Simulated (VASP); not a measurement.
Method: PBE GGA, VASP's PBE PAW potentials (set 64) (plane waves; VASP 6.6.1).

VASP input:

File KPOINTS:
```
Automatic mesh
0
Gamma
10 10 10
0 0 0
```

### INCAR
```
ALGO = Normal
EDIFF = 1E-7
ENCUT = 600
GGA = PE
ISIF = 2
ISMEAR = 0
LASPH = .True.
LCHARG = .False.
LMAXMIX = 4
LREAL = .False.
LWAVE = .False.
NELM = 100
PREC = Accurate
SIGMA = 0.05
SYSTEM = BAs
```

POSCAR:
```
BAs
1.0
  0.0000000000   2.4082175096   2.4082175096
  2.4082175096   0.0000000000   2.4082175096
  2.4082175096   2.4082175096   0.0000000000
B As
1 1
direct
  0.0311433663  -0.0311433663   0.0311433663
  0.2500000000   0.2500000000   0.2500000000
```

POTCAR, in this order: B As (PBE.64 set). Program: vasp_std.

What VASP printed:

### OSZICAR
```
       N       E                     dE             d eps       ncg     rms          rms(c)
DAV:   1     0.144543931944E+02    0.14454E+02   -0.40689E+03  2736   0.958E+02
DAV:   2    -0.114503098160E+02   -0.25905E+02   -0.25068E+02  3976   0.112E+02
DAV:   3    -0.118370308598E+02   -0.38672E+00   -0.38672E+00  3184   0.178E+01
DAV:   4    -0.118377075786E+02   -0.67672E-03   -0.67672E-03  4104   0.759E-01
DAV:   5    -0.118377078657E+02   -0.28715E-06   -0.28710E-06  3224   0.119E-02    0.483E+00
DAV:   6    -0.112956073017E+02    0.54210E+00   -0.18299E+00  2832   0.688E+00    0.238E+00
DAV:   7    -0.112432254652E+02    0.52382E-01   -0.17841E-01  4024   0.262E+00    0.964E-01
DAV:   8    -0.112362695845E+02    0.69559E-02   -0.22287E-02  2920   0.103E+00    0.118E-01
DAV:   9    -0.112365765330E+02   -0.30695E-03   -0.62238E-04  3680   0.200E-01    0.658E-02
DAV:  10    -0.112367637453E+02   -0.18721E-03   -0.31138E-04  3312   0.130E-01    0.171E-02
DAV:  11    -0.112367691822E+02   -0.54369E-05   -0.11061E-05  4136   0.264E-02    0.137E-02
DAV:  12    -0.112367688882E+02    0.29395E-06   -0.28263E-06  2936   0.119E-02    0.195E-03
DAV:  13    -0.112367688955E+02   -0.73061E-08   -0.74735E-08  2960   0.234E-03
   1 F= -.11236769E+02 E0= -.11236727E+02  d E =-.834808E-04
```

File OUTCAR:
```
------------------------ aborting loop because EDIFF is reached ----------------------------------------
  FORCE on cell =-STRESS in cart. coord.  units (eV):
  Direction    XX          YY          ZZ          XY          YZ          ZX
  --------------------------------------------------------------------------------------
  Total        0.3447505      0.0232762      0.3447505      0.0000000      0.0000000      1.0202953
  in kB       19.7741751      1.3350718     19.7741751      0.0000000      0.0000000     58.5220262
  external PRESSURE =      13.6278073 kB  Pullay stress =       0.0000000 kB
  volume of cell :       27.93
      direct lattice vectors                 reciprocal lattice vectors
     0.000000000  2.408217510  2.408217510    -0.207622442  0.207622442  0.207622442
     2.408217510  0.000000000  2.408217510     0.207622442 -0.207622442  0.207622442
     2.408217510  2.408217510  0.000000000     0.207622442  0.207622442 -0.207622442
 POSITION                                       TOTAL-FORCE (eV/Angst)
 -----------------------------------------------------------------------------------
      2.40822      0.15000      2.40822         0.000000     -2.324865      0.000000
      1.20411      1.20411      1.20411         0.000000      2.324865      0.000000
 -----------------------------------------------------------------------------------
    total drift:                               -0.000000     -0.000015     -0.000000
  FREE ENERGIE OF THE ION-ELECTRON SYSTEM (eV)
  ---------------------------------------------------
  free  energy   TOTEN  =       -11.2367688955 eV

  energy  without entropy=      -11.2366854148  energy(sigma->0) =      -11.23672716
```
(Selected blocks of OUTCAR.)

The compound is BAs in the zinc blende structure. This cell was strained or had an atom moved on purpose.
